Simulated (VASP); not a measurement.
Li₂Se (antifluorite), at 1.04 of the tabulated volume:

```
Li2Se
1.0
    0.00000     3.03948     3.03948
    3.03948     0.00000     3.03948
    3.03948     3.03948     0.00000
Li Se
2 1
Direct
  0.25000   0.25000   0.25000
  0.75000   0.75000   0.75000
  0.00000   0.00000   0.00000
```

The lowest empty band near X, direction across the valley's axis, from PBE with spin-orbit coupling in VASP (PAW); its two spin partners are averaged. The gap over the points computed is 2.88 eV, and the next band on that side lies 3.08 eV away at the edge.

Numerical set-up: 520 eV cut-off, 7×7×7 Γ-centred mesh, Gaussian smearing of 0.050 eV, potentials Li_sv Se.

```
distance from the edge in k (1/Å)  distance in energy (meV)
---------------------------------  ------------------------
0.018                                                   3.9
0.025                                                   7.4
0.035                                                  14.6
0.050                                                  29.6
0.070                                                  57.8
```

Q: Fit E(1 + αE) = ħ²k²/2m* (ħ²/2m0 = 3.810 eV Å²) and predict the row at 0.095 1/Å.

A: The rows don't resolve α, so a parabola serves: the electron mass is m* = 0.323 m0, and so 106.6 meV. The run gave 105.9 meV, -0.7 meV from the fit.

Left out are points under 3 meV from the edge, since the levels carry 0.1 meV, and points farther than half the way to the next band.

The compound is Li2Se in the antifluorite structure. The cell was not relaxed at this level.
